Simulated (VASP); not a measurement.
# Ag4PdF8 (a cell with a defect) in VASP: further runs

The runs below take Ag4PdF8 (a cell with a defect) through single point, with PBE.

All numbers are computed with VASP 6.6.1; they aren't measurements. Logs are shortened: lines on timing, memory, paths and dates and some standing lists are left out, and cuts for length are marked.

## Step 1: The crystal as given

The cell holds a defect, 13 atoms: a = 5.926 Å, b = 6.117 Å, c = 5.265 Å, α = 92.83°, β = 91.60°, γ = 88.02°.

The cell was built by a generator and needn't be a form met in nature.

## Step 2: Single point, PBE

Input file INCAR:

```
SYSTEM = Ag4PdF8
PREC = Accurate ; ENCUT = 520
EDIFF = 1E-6 ; ISMEAR = -1
SIGMA = 0.1 ; LREAL = .FALSE.
LASPH = .TRUE. ; NELM = 100
ALGO = Fast ; ISIF = 2
LWAVE = .FALSE. ; LCHARG = .TRUE.
GGA = PE ; LELF = .TRUE.
LVHAR = .TRUE. ; NBANDS = 67
```

Input file KPOINTS:

```
Automatic mesh
0
G
  3 3 3
  0 0 0
```

Input file POSCAR:

```
Ag4PdF8
1.0
    5.9241730000      0.1005840000     -0.0801980000
    0.1053350000      6.1145760000     -0.1488970000
   -0.0734720000     -0.1302560000      5.2628820000
F Ag Pd
8 4 1
Direct
    0.2963021447      0.8572435972      0.2254589480
    0.1788212556      0.1239567356      0.6793885732
    0.8061331777      0.6211660798      0.8224212579
    0.7154232562      0.3402424591      0.2930038324
    0.7177147735      0.1543816784      0.8125854348
    0.8360828739      0.8928843456      0.3288812052
    0.1974612689      0.3687955263      0.1866533482
    0.3106249506      0.6620065197      0.6652520966
    0.0012774938      0.0132951647      0.9924670670
    0.5131710655      0.0217993825      0.4875382263
    0.4878317263      0.5079184614      0.0403981438
    0.0014066171      0.5116558917      0.4806636051
    0.4763348715      0.4092058895      0.5460568246
```

Potentials or basis: VASP PAW PBE potentials, release 64 (F, Ag, Pd).

The run is started by

```console
$ cat potpaw_PBE.64/F/POTCAR potpaw_PBE.64/Ag/POTCAR potpaw_PBE.64/Pd/POTCAR > POTCAR
$ mpirun -np 1 vasp_std > vasp.out
```

OUTCAR:

```text
SYSTEM = Ag4PdF8
   PREC = Accurate
   ENCUT = 520
   EDIFF = 1E-6
   ISMEAR = -1
   LREAL = .FALSE.
   LASPH = .TRUE.
   NELM = 100
   ISIF = 2
   GGA = PE

 ion  position               nearest neighbor table
   1  0.296  0.857  0.225-  10 2.10   9 2.31  11 2.55
   2  0.179  0.124  0.679-   9 2.13  10 2.30  13 2.65
   3  0.806  0.621  0.822-  12 2.23  11 2.38
   4  0.715  0.340  0.293-  13 1.99  11 2.14  12 2.21  10 2.59
   5  0.718  0.154  0.813-   9 2.09  10 2.21  13 2.53
   6  0.836  0.893  0.329-  10 2.21   9 2.22  12 2.65
   7  0.197  0.369  0.187-  12 2.10  11 2.13  13 2.49   9 2.65
   8  0.311  0.662  0.665-  13 1.89  12 2.25  11 2.43
   9  0.001  0.013  0.992-   5 2.09   2 2.13   6 2.22   1 2.31   7 2.65
  10  0.513  0.022  0.488-   1 2.10   5 2.21   6 2.21   2 2.30  13 2.38   4 2.59
  11  0.488  0.508  0.040-   7 2.13   4 2.14   3 2.38   8 2.43   1 2.55  13 2.64  13 2.76
  12  0.001  0.512  0.481-   7 2.10   4 2.21   3 2.23   8 2.25   6 2.65  13 2.88  13 3.23
  13  0.476  0.409  0.546-   8 1.89   4 1.99  10 2.38   7 2.49   5 2.53  11 2.64   2 2.65  11 2.76
                            12 2.88  12 3.23

  LATTYP: Found a triclinic cell.
 ALAT       =     8.0357660828
 B/A-ratio  =     0.7373994586
 C/A-ratio  =     1.4826621299
 COS(alpha) =     0.0069388597
 COS(beta)  =     0.5676020050
 COS(gamma) =     0.7556795775

  Lattice vectors:

 A1 = (   5.9976450000,   0.2308400000,  -5.3430800000)
 A2 = (   5.9241730000,   0.1005840000,  -0.0801980000)
 A3 = (   0.0416090000,  -5.8540640000, -10.3768670000)

Analysis of symmetry for initial positions (statically):
=====================================================================
 Subroutine PRICEL returns:
 Original cell was already a primitive cell.

 Routine SETGRP: Setting up the symmetry group for a
 triclinic supercell.

 Subroutine GETGRP returns: Found  1 space group operations
 (whereof  1 operations were pure point group operations)
 out of a pool of  2 trial point group operations.

The static configuration has the point symmetry C_1 .

Analysis of symmetry for dynamics (positions and initial velocities):
=====================================================================
 Subroutine PRICEL returns:
 Original cell was already a primitive cell.

 Routine SETGRP: Setting up the symmetry group for a
 triclinic supercell.

 Subroutine GETGRP returns: Found  1 space group operations
 (whereof  1 operations were pure point group operations)
 out of a pool of  2 trial point group operations.

The dynamic configuration has the point symmetry C_1 .

 Subroutine INISYM returns: Found  1 space group operations
 (whereof  1 operations are pure point group operations),
 and found     1 'primitive' translations

----------------------------------------------------------------------------------------

                                     Primitive cell

  volume of cell :     190.4371

  direct lattice vectors                    reciprocal lattice vectors
     5.924173000  0.100584000 -0.080198000     0.168879342 -0.002853571  0.002286999
     0.105335000  6.114576000 -0.148897000    -0.002724865  0.163688305  0.004013235
    -0.073472000 -0.130256000  5.262882000     0.002496362  0.004587571  0.190158353

  length of vectors
     5.925569559  6.117295598  5.265006335     0.168918931  0.163760167  0.190230063

  position of ions in fractional coordinates (direct lattice)
     0.296302145  0.857243597  0.225458948
     0.178821256  0.123956736  0.679388573
     0.806133178  0.621166080  0.822421258
     0.715423256  0.340242459  0.293003832
     0.717714773  0.154381678  0.812585435
     0.836082874  0.892884346  0.328881205
     0.197461269  0.368795526  0.186653348
     0.310624951  0.662006520  0.665252097
     0.001277494  0.013295165  0.992467067
     0.513171066  0.021799382  0.487538226
     0.487831726  0.507918461  0.040398144
     0.001406617  0.511655892  0.480663605
     0.476334872  0.409205890  0.546056825

  ion indices of the primitive-cell ions
   primitive index   ion index
                 1           1
                 2           2
                 3           3
                 4           4
                 5           5
                 6           6
                 7           7
                 8           8
                 9           9
                10          10
                11          11
                12          12
                13          13

----------------------------------------------------------------------------------------

 KPOINTS: Automatic mesh

Automatic generation of k-mesh.
 Grid dimensions read from file:
 generate k-points for:    3    3    3

 Generating k-lattice:

  Cartesian coordinates                     Fractional coordinates (reciprocal lattice)
     0.056293114 -0.000951190  0.000762333     0.333333333  0.000000000 -0.000000000
    -0.000908288  0.054562768  0.001337745    -0.000000000  0.333333333  0.000000000
     0.000832121  0.001529190  0.063386118    -0.000000000  0.000000000  0.333333333

  Length of vectors
     0.056306310  0.054586722  0.063410021

  Shift w.r.t. Gamma in fractional coordinates (k-lattice)
     0.000000000  0.000000000  0.000000000

 Subroutine IBZKPT returns following result:
 ===========================================

 Found     14 irreducible k-points:

 Following reciprocal coordinates:
            Coordinates               Weight
  0.000000  0.000000  0.000000      1.000000
  0.333333  0.000000 -0.000000      2.000000
 -0.000000  0.333333  0.000000      2.000000
  0.333333  0.333333  0.000000      2.000000
 -0.333333  0.333333  0.000000      2.000000
  0.000000  0.000000  0.333333      2.000000
  0.333333  0.000000  0.333333      2.000000
 -0.333333  0.000000  0.333333      2.000000
  0.000000  0.333333  0.333333      2.000000
  0.333333  0.333333  0.333333      2.000000
 -0.333333  0.333333  0.333333      2.000000
 -0.000000 -0.333333  0.333333      2.000000
  0.333333 -0.333333  0.333333      2.000000
 -0.333333 -0.333333  0.333333      2.000000
   k-points           NKPTS =     14   k-points in BZ     NKDIM =     14   number of bands    NBANDS=     67
   number of dos      NEDOS =    301   number of ions     NIONS =     13
   total plane-waves  NPLWV =  92160
   dimension x,y,z NGX =    48 NGY =   48 NGZ =   40
   dimension x,y,z NGXF=    96 NGYF=   96 NGZF=   80
   ions per type =               8   4   1
   NGX,Y,Z   is equivalent  to a cutoff of  13.47, 13.04, 12.63 a.u.
   NGXF,Y,Z  is equivalent  to a cutoff of  26.93, 26.09, 25.26 a.u.
 SYSTEM =  Ag4PdF8
   PREC   = accura    normal or accurate (medium, high low for compatibility)
   ISTART =      0    job   : 0-new  1-cont  2-samecut
   ICHARG =      2    charge: 1-file 2-atom 10-const
   ISPIN  =      1    spin polarized calculation?
   LNONCOLLINEAR =      F non collinear calculations
   LSORBIT =      F    spin-orbit coupling
   LASPH  =      T    aspherical Exc in radial PAW
   ENCUT  =  520.0 eV  38.22 Ry    6.18 a.u.  11.02 11.37  9.79*2*pi/ulx,y,z
   NELM   =    100;   NELMIN=  2; NELMDL= -5     # of ELM steps
   EDIFF  = 0.1E-05   stopping-criterion for ELM
   LREAL  =      F    real-space projection
   EDIFFG = 0.1E-04   stopping-criterion for IOM
   NSW    =      0    number of steps for IOM
   IBRION =     -1    ionic relax: 0-MD 1-quasi-New 2-CG
   NFREE  =      0    steps in history (QN), initial steepest desc. (CG)
   ISIF   =      2    stress and relaxation
   ISYM   =      2    0-nonsym 1-usesym 2-fastsym
   POTIM  = 0.5000    time-step for ionic-motion
   TEBEG  =    0.0;   TEEND  =   0.0 temperature during run
   PSTRESS=    0.0 pullay stress
   NELECT =     110.0000    total number of electrons
   NUPDOWN=      -1.0000    fix difference up-down
   EMIN   =  10.00;   EMAX   =-10.00  energy-range for DOS
   EFERMI =   0.00;   METHOD = LEGACY
   ISMEAR =    -1;   SIGMA  =   0.10  broadening in eV -4-tet -1-fermi 0-gaus
   EFERMI_NEDOS =   21; number of points for ismear=-14 and -15
   IALGO  =     68    algorithm
   IMIX   =      4    mixing-type and parameters
     AMIX     =   0.40;   BMIX     =  1.00
     AMIX_MAG =   1.60;   BMIX_MAG =  1.00
  volume/ion in A,a.u.               =      14.65        98.86
  Fermi-wavevector in a.u.,A,eV,Ry     =   1.363395  2.576444 25.291152  1.858847
  Thomas-Fermi vector in A             =   2.489802
   LORBIT       =      0    0 simple, 1 ext, 2 COOP (PROOUT), +10 PAW based schemes
   GGA     = PE    functional components
   LHFCALC =     F    Hartree Fock is set to
   AEXX    =    0.0000 exact exchange contribution
   IVDW    =     0    specifies the selected vdW correction
   LEPSILON=     F    determine dielectric tensor
   LRPA    =     F    only Hartree local field effects (RPA)
 non-spin polarized calculation
 RMM-DIIS sequential band-by-band and
  energy-cutoff  :      520.00
  volume of cell :      190.44
 maximum number of plane-waves:      5145
 NGX is ok and might be reduce to    48
   NGX = 23   NGY = 23   NGZ = 19

 number of electron     109.9999979 magnetization

 Free energy of the ion-electron system (eV)
  ---------------------------------------------------
  ext. energy  EPLUGINS =         0.00000000
  ---------------------------------------------------
  free energy    TOTEN  =       -41.40395861 eV

  energy without entropy =      -40.97827524  energy(sigma->0) =      -41.19111693

 E-fermi :   1.8855     XC(G=0):  -9.9948

 val. band max:        1.8827420340   @ k =  -0.0000  -0.3333   0.3333
 cond. band min:       1.8866865911   @ k =   0.3333   0.0000   0.3333
 fundamental gap:      0.0039445570
 Fermi energy:         1.8854878957

 k-point     1 :       0.0000    0.0000    0.0000
  band No.  band energies     occupation
      1     -21.5066      2.00000
      2     -21.3077      2.00000
      3     -20.3803      2.00000
      4     -20.0636      2.00000
      5     -19.6267      2.00000
      6     -19.5162      2.00000
[... 969 lines left out ...]
     66      11.8961      0.00000
     67      12.6551      0.00000

------------------------ aborting loop because EDIFF is reached ----------------------------------------

  FORCE on cell =-STRESS in cart. coord.  units (eV):
  Direction    XX          YY          ZZ          XY          YZ          ZX
  --------------------------------------------------------------------------------------
  -------------------------------------------------------------------------------------
  Total        8.0782838     10.8533808      7.9524102     -2.8376787      2.7280246      0.1684014
  in kB       67.9638635     91.3111881     66.9048696    -23.8738342     22.9512973      1.4167875
  external PRESSURE =      75.3933071 kB  Pullay stress =       0.0000000 kB

 VOLUME and BASIS-vectors are now :
 -----------------------------------------------------------------------------
  energy-cutoff  :      520.00
  volume of cell :      190.44
      direct lattice vectors                 reciprocal lattice vectors
     5.924173000  0.100584000 -0.080198000     0.168879342 -0.002853571  0.002286999
     0.105335000  6.114576000 -0.148897000    -0.002724865  0.163688305  0.004013235
    -0.073472000 -0.130256000  5.262882000     0.002496362  0.004587571  0.190158353

 POSITION                                       TOTAL-FORCE (eV/Angst)
 -----------------------------------------------------------------------------------
      1.82908      5.24212      1.03516        -0.227748      0.005593     -1.000437
      1.02251      0.68743      3.54274         0.281558      0.084276      0.211698
      4.78068      3.77213      4.17117        -0.243926     -0.045459     -0.229110
      4.25260      2.11423      1.43401         1.552945     -0.981355     -0.309657
      4.20843      0.91032      4.19600        -0.371878     -0.077194     -0.230790
      5.02299      5.50087      1.53086        -0.145473     -0.094752     -0.432569
      1.19493      2.25058      0.91159        -0.240894     -0.491000     -0.355944
      1.86105      3.99248      3.37766        -1.039452      1.757907      1.061066
     -0.06395     -0.04785      5.22115         0.421576     -0.601177      0.751229
      3.00659      0.12141      2.52145         0.145941     -2.559876      0.227216
      2.94053      3.14951      0.09786         0.322881      1.275776     -0.960481
      0.02691      3.06609      2.45338        -0.728695      0.611964      0.820964
      2.82487      2.47890      2.77470         0.273165      1.115297      0.446817
 -----------------------------------------------------------------------------------
    total drift:                               -0.001019      0.001323      0.001287

  FREE ENERGIE OF THE ION-ELECTRON SYSTEM (eV)
  ---------------------------------------------------
  free  energy   TOTEN  =       -41.4039586112 eV

  energy  without entropy=      -40.9782752424  energy(sigma->0) =      -41.19111693
```

Wall time 1.9 min (1 thread of Intel Xeon 6975P-C (Granite Rapids), shared host); peak memory 0.37 GiB.

Results:

```yaml
Free_energy: -41.4040 eV
Pressure: 7.5 GPa
Largest_force: 2.574 eV/Å
Band_gap_on_the_k_mesh: none (metal or under the smearing width)
```

Forces on the atoms (eV/Å):
```
F   -0.228  0.006 -1.000
F    0.282  0.084  0.212
F   -0.244 -0.045 -0.229
F    1.553 -0.981 -0.310
F   -0.372 -0.077 -0.231
F   -0.145 -0.095 -0.433
F   -0.241 -0.491 -0.356
F   -1.039  1.758  1.061
Ag   0.422 -0.601  0.751
Ag   0.146 -2.560  0.227
Ag   0.323  1.276 -0.960
Ag  -0.729  0.612  0.821
Pd   0.273  1.115  0.447
```

Stress tensor (GPa, compression positive):
```
 6.80 -2.39  0.14
-2.39  9.13  2.30
 0.14  2.30  6.69
```

Caveat: the k mesh is coarse (spacing up to 0.40 Å⁻¹), so the values aren't converged.

(Continued in part 2 of 2.)
